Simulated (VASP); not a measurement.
**From VASP inputs to the unnamed code: CaI2 (1T (CdI2) bulk)**

INCAR

```
LASPH = .TRUE.
LREAL = .FALSE.
GGA = PS
LWAVE = .FALSE.
NSW = 0
ISMEAR = 0
PREC = Accurate
NELM = 120
EDIFF = 1E-7
IBRION = -1
NBANDS = 19
ISIF = 2
LCHARG = .FALSE.
SIGMA = 0.01
ENCUT = 520
```

KPOINTS

```
KPOINTS created by Atomic Simulation Environment
0
Gamma
6 6 4
0 0 0
```

KPOINTS_OPT

```
special points
6
Reciprocal
0.0000000000 0.0000000000 0.0000000000 1
0.5000000000 0.0000000000 0.0000000000 1
0.3333333333 0.3333333333 0.0000000000 1
0.0000000000 0.0000000000 0.5000000000 1
0.5000000000 0.0000000000 0.5000000000 1
0.3333333333 0.3333333333 0.5000000000 1
```

POSCAR

```
Ca I
 1.0000000000000000
     4.4679959928146991    0.0000000000000000    0.0000000000000000
    -2.2339979964073495    3.8693980337846043   -0.0000000000000000
     0.0000000000000000   -0.0000000000000000    6.9731823903590682
 Ca  I
   1   2
Cartesian
 -0.0000000000000000 -0.0000000000000000 -0.0000000000000000
 -0.0000000000000001  2.5795986891897362  1.7718475793023558
  2.2339979964073491  1.2897993445948681  5.2013348110567117
```

VASP ran with the recommended PBE PAW datasets (24 valence electrons in the cell).

Q: Write an unnamed-code input for this cell and level of theory.

A: 

```yaml
crystal:
  lattice:
    - [4.4679959928, 0.0, 0.0]
    - [-2.2339979964, 3.8693980338, 0.0]
    - [0.0, 0.0, 6.9731823904]
  atoms:
    - { symbol: Ca, position: [0.0, 0.0, 0.0] }
    - { symbol: I, position: [0.3333333333, 0.6666666667, 0.2540945411] }
    - { symbol: I, position: [0.6666666667, 0.3333333333, 0.7459054589] }
kpoints:
  mp_grid: { grid: [6, 6, 4] }
  band_path:
    path:
      - [0.0, 0.0, 0.0]
      - [0.5, 0.0, 0.0]
      - [0.3333333333, 0.3333333333, 0.0]
      - [0.0, 0.0, 0.5]
      - [0.5, 0.0, 0.5]
      - [0.3333333333, 0.3333333333, 0.5]
    npoints: 1
hamiltonian:
  xc: pbesol
scf:
  occupations: { method: fixed }
  n_extra_bands: 4
output:
  forces: true
  stress: true
  eigenvalues: true
```

Other inputs would serve too.

```tsv
	VASP	unnamed code
gap between bands v and c	3.39 eV	3.40 eV
least direct gap	4.03 eV	4.04 eV
pressure	-0.4 GPa	-0.4 GPa
largest force	0.10 eV/Å	0.11 eV/Å
```

Datasets and cutoffs are each program's own. VASP's cell holds 24 valence electrons and the unnamed code's 44. The unnamed code's stress includes a Pulay correction; VASP's doesn't.

Run time: the PBEsol single point behind this (3 atoms in its input) took 52 s (wall time) on one MPI rank of Intel Xeon Platinum 8488C. Command: `mpirun -np 1 vasp_std`. The host was shared with other jobs.
